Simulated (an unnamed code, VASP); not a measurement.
# Cross-check of Al40Mo12SeS23O60 (amorphous Al2O3 against MoS2, 10.6 A) between VASP and the unnamed code, part 2 of 2

One calculation is typed for both programs; each brings its own data sets. How far apart do they land? Of the first pair: The structure shown is the start of the unnamed-code relaxation below; VASP solves that cell, so the two are compared at the walk's first step.

VASP 6.6.1 and the unnamed code.

So far. Step 3 (VASP: single point, PBE with D3(BJ), start cell, pair 1): The run ends at a pressure of -2.28 GPa, with forces up to 2.9 eV/Å.

## (4) Differences

Known differences besides the potentials themselves: the data sets hold 802 valence electrons in the unnamed code (on its default PAW (the set named soft_2) files) and 792 in VASP; the cutoff is 420 eV in the unnamed code and 520 eV in VASP (PREC = Accurate, projectors in real space). Total energies have different zeros and are not compared.

Forces on 8 of the 136 atoms, those with the largest forces and the largest differences (eV/Å; atoms numbered as in POSCAR):

```tsv
atom	unnamed code x, y, z	VASP x, y, z
Mo1	-0.930, -0.537, -0.976	-0.953, -0.550, -0.994
Mo2	-0.003, 1.025, -0.952	-0.002, 1.049, -0.969
Mo5	0.926, -0.506, -0.936	0.948, -0.519, -0.953
Se13	0.034, 0.011, 2.883	0.043, 0.015, 2.927
S14	0.003, 0.004, -0.087	0.003, 0.001, -0.081
Al57	0.052, 0.007, 0.074	0.043, 0.003, 0.073
Al74	-0.031, -0.071, -0.015	-0.038, -0.077, -0.018
Al75	0.006, 0.068, 0.033	-0.013, 0.048, 0.018
```

The forces differ by 9.3 meV/Å r.m.s., which is 4.8 % of the r.m.s. force of 0.192 eV/Å (both taken over all components).

## (5) the unnamed code: relaxation, PBE with D3(BJ)

This run makes the geometry at which the two programs are then compared.

The structure compared here is the end of the unnamed-code relaxation.

This is the run of step 2 again, met here at its other cell.

## (6) VASP: single point, PBE with D3(BJ), relaxed atoms in a fixed cell, pair 2

The same cell, functional, mesh and smearing now go to VASP, with its own data sets.

INCAR reads:

```
SYSTEM = Al40Mo12SeS23O60
PREC = Accurate
ENCUT = 520
EDIFF = 1E-06
NELM = 120
ISMEAR = -1
SIGMA = 0.1
LREAL = Auto
ALGO = Normal
GGA = PE
IVDW = 12
NBANDS = 491
LASPH = .TRUE.
LORBIT = 11
LWAVE = .FALSE.
LCHARG = .FALSE.
ISIF = 2
GGA_COMPAT = .FALSE.
EFERMI = MIDGAP
```

POSCAR reads:

```
Al40Mo12SeS23O60
1.0
    9.5400000000      0.0000000000      0.0000000000
    0.0000000000     11.0158400000      0.0000000000
    0.0000000000      0.0000000000     18.0498500000
Mo Se S Al O
12 1 23 40 60
Direct
    0.0153300000      0.0833400000      0.1281000000
    0.1853900000      0.3352100000      0.1269600000
    0.0185700000      0.5838800000      0.1266400000
    0.1854700000      0.8332100000      0.1261900000
    0.3547300000      0.0816400000      0.1276900000
    0.5190300000      0.3330700000      0.1273800000
    0.3519200000      0.5832300000      0.1262600000
    0.5187400000      0.8326300000      0.1260800000
    0.6850800000      0.0834800000      0.1286000000
    0.8518300000      0.3339200000      0.1289100000
[... 1 atom line left out ...]
    0.8505300000      0.8326700000      0.1262900000
    0.1856000000      0.1661400000      0.2224300000
    0.1856600000      0.1649300000      0.0431100000
    0.0196100000      0.4187500000      0.2140800000
    0.0174000000      0.4164000000      0.0407300000
    0.1856700000      0.6670800000      0.2133000000
[... 1 atom line left out ...]
    0.0177400000      0.9144700000      0.2127600000
    0.0166200000      0.9199900000      0.0408300000
    0.5188900000      0.1667300000      0.2144100000
    0.5202900000      0.1666200000      0.0412400000
    0.3529200000      0.4176600000      0.2126900000
    0.3524600000      0.4157100000      0.0405700000
[... 2 atom lines left out ...]
    0.3526500000      0.9144300000      0.2133100000
    0.3525200000      0.9167600000      0.0397800000
    0.8508100000      0.1671700000      0.2159300000
    0.8498100000      0.1683300000      0.0426000000
    0.6842100000      0.4172300000      0.2148700000
[... 3 atom lines left out ...]
    0.6846500000      0.9150000000      0.2137400000
[... 10 atom lines left out ...]
    0.8374300000      0.1559700000      0.3974500000
[... 10 atom lines left out ...]
    0.5026400000      0.0927700000      0.4093700000
    0.9304200000      0.8861400000      0.4382100000
[... 4 atom lines left out ...]
    0.0650800000      0.1946500000      0.5148800000
[... 3 atom lines left out ...]
    0.1556500000      0.0868200000      0.3906900000
[... 7 atom lines left out ...]
    0.1711500000      0.3687500000      0.4064400000
[... 17 atom lines left out ...]
    0.1815200000      0.0606300000      0.4907300000
[... 1 atom line left out ...]
    0.0284000000      0.4739600000      0.4091700000
    0.4698200000      0.9472800000      0.4577700000
    0.6702700000      0.1041100000      0.3716500000
[... 12 atom lines left out ...]
    0.3012500000      0.4617300000      0.3695400000
    0.2295200000      0.3029200000      0.4962500000
    0.8800500000      0.1344200000      0.4908700000
    0.0646400000      0.2316100000      0.3965800000
[... 15 atom lines left out ...]
    0.3341800000      0.1046500000      0.3668200000
    0.9772300000      0.0165100000      0.3800700000
    0.7724900000      0.3288200000      0.4173900000
[... 4 atom lines left out ...]
    0.2289800000      0.4930300000      0.5997700000
```

KPOINTS reads:

```
Automatic mesh
0
Gamma
2 1 1
0 0 0
```

The projector-augmented-wave data sets are Mo_sv, Se, S, Al and O (PBE family, release 64).

On the command line:

```bash
> export OMP_NUM_THREADS=4
> mpirun -np 1 vasp_std
```

Numbers of over 12 decimals in the logs are rounded to 6 here.

The program printed:

```text
[... set-up lines as in an earlier step ...]
 entering main loop
       N       E                     dE             d eps       ncg     rms          rms(c)
DAV:   1     0.587927913904E+04    0.58793E+04   -0.41598E+05  2060   0.150E+03
DAV:   2    -0.594106554157E+03   -0.64734E+04   -0.62585E+04  2354   0.354E+02
DAV:   3    -0.110224492483E+04   -0.50814E+03   -0.50199E+03  2288   0.101E+02
DAV:   4    -0.111526936029E+04   -0.13024E+02   -0.12917E+02  2392   0.159E+01
[...]
DAV:  19    -0.983383713161E+03   -0.88121E-05   -0.65029E-05  2288   0.252E-02    0.153E-02
DAV:  20    -0.983383715211E+03   -0.20506E-05   -0.41288E-05  2168   0.137E-02    0.124E-02
DAV:  21    -0.983383715708E+03   -0.49653E-06   -0.39562E-06  1768   0.600E-03
   1 F= -.10144201E+04 E0= -.10144193E+04  d E =-.151416E-02
```

OUTCAR, selected parts (step 6):

```text
  FREE ENERGIE OF THE ION-ELECTRON SYSTEM (eV)
  ---------------------------------------------------
  free  energy   TOTEN  =     -1014.4200856778 eV

  energy  without entropy=    -1014.4185715133  energy(sigma->0) =    -1014.41932860
```

The run ends at a pressure of -2.41 GPa, with forces up to 0.041 eV/Å.

## (7) Side by side

What differs besides the data sets and the points named for the pairs above, as far as they apply: the data sets hold 802 valence electrons in the unnamed code (on its default PAW (the set named soft_2) files) and 792 in VASP. Total energies have different zeros and are not compared.

Compared:

```tsv
quantity	unnamed code	VASP	difference
gap on the k mesh (eV)	1.596	1.609	-0.012
```

The largest component of a force difference here is 33 meV/Å. A gap on the mesh is an upper bound, since the band edges may lie between its points.

## (8) Summary of results

```yaml
r_m_s_force_difference_single_point_pbe_with_d3_bj_start_cell_pair_1: 9.3 meV/Å
difference_in_gap_on_the_k_mesh_single_point_pbe_with_d3_bj_relaxed_atoms_in_a_fixed_cell_pair_2: -0.012 eV
r_m_s_force_difference_single_point_pbe_with_d3_bj_relaxed_atoms_in_a_fixed_cell_pair_2: 9 meV/Å
```

The r.m.s. force difference is 9.3 meV/Å (single point, PBE with D3(BJ), start cell, pair 1), within the 12 meV/Å picked in this series as the mark of a large difference. The data sets hold unlike numbers of valence electrons (802 in the unnamed code and 792 in VASP), so part of the differences may come from the potentials. How closely two codes agree says nothing of how well the functional describes the real material.

[Lines on the potential files, build, host, timing and source positions are cut from VASP's logs without a mark.]

[Logs are printed without paths, hosts, clocks, repeated set-up lines and the standing remarks that a program may print on its own settings, such as how far it seeks lower states.]

[Hosts, paths, dates, database ids (printed as entryN), source tags and the programs' standing remarks are cut or masked in the printed files.]

[VASP runs that did not converge can be left out without a line of their own.]
